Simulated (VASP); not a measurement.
VASP runs on AlRu (space group Pm-3m) share one base input (PBE GGA, plane waves, VASP's PBE PAW potentials (set 64)) and change the settings named in each case.

**POSCAR**
```
AlRu
1
    2.9825000000     0.0000000000     0.0000000000
    0.0000000000     2.9825000000     0.0000000000
    0.0000000000     0.0000000000     2.9825000000
Al Ru
1 1
Direct
  0.0000000000   0.0000000000   0.0000000000
  0.5000000000   0.5000000000   0.5000000000
```

**INCAR**
```
ALGO = Normal
EDIFF = 1E-6
ENCUT = 300
GGA = PE
ISIF = 2
ISMEAR = 1
LASPH = T
LCHARG = F
LMAXMIX = 4
LREAL = F
LWAVE = F
NELM = 100
PREC = Accurate
SIGMA = 0.272
SYSTEM = AlRu
```

File KPOINTS:
```
K-points
0
G
9 9 9
0 0 0
```

POTCAR, in this order: Al Ru_pv (PBE.64 set). Program: vasp_std.

```tsv
change	E(σ→0) (eV/atom)	pressure (GPa)	−TS (eV)
base run	-7.1209	4.11	-0.0029
ISYM = 0	-7.1209	4.11	-0.0029
KPOINTS 12×12×12 Γ-centred mesh	-7.1259	4.03	0.0015
ENCUT = 525	-7.1235	4.48	-0.0030
IVDW = 11	-7.5337	-2.52	-0.0029
KPOINTS 9×9×9 Γ-centred mesh shifted by (0, 0, 0.5)	-7.1242	4.08	0.0009
GGA_COMPAT = .FALSE., LNONCOLLINEAR = .TRUE., LSORBIT = .TRUE., MAGMOM = 0.0 0.0 0.0 0.0 0.0 0.0, program vasp_ncl	-7.1882	4.17	-0.0017
```
 Energies of different potentials or functionals have different zeros. At this cut-off the stress carries a Pulay error, which pulls relaxed volumes low.

The structure comes from a computed database's AlRu entry; how it stands against other phases isn't given here. The cell was not relaxed at this level, and it may have been scaled. The electron count is odd and the run is not spin-polarised, which forces a metal.
